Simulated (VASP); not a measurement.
Consider the following.

```xyz
3
Lattice="0.0000 3.4054 3.4054 3.4054 0.0000 3.4054 3.4054 3.4054 0.0000" Properties=species:S:1:pos:R:3 pbc="T T T"
Mg     1.7027     1.7027     1.7027
Mg     5.1081     5.1081     5.1081
Sn     6.8108     3.6054     3.4054
```

Method: PBE GGA, VASP's PBE PAW potentials (set 64) (plane waves; VASP). Run with 480 eV cut-off, 8×8×8 Γ-centred mesh, first-order Methfessel-Paxton smearing of 0.10 eV, potentials Mg Sn_d.

Q: Give the force on each atom (eV/Å).

A: 
| atom | Fx | Fy | Fz |
|---|---|---|---|
| Mg1 | 0.000 | 0.421 | 0.000 |
| Mg2 | 0.000 | 0.421 | 0.000 |
| Sn3 | 0.000 | -0.843 | 0.000 |

Q: Give the stress tensor in GPa (positive for a compressed cell).

A: 
```
0.63  0.00  0.00
0.00  0.19  0.00
0.00  0.00  0.63
```
The pressure is its mean diagonal, 0.48 GPa.

The compound is Mg2Sn in the antifluorite structure. This cell was strained or had an atom moved on purpose.
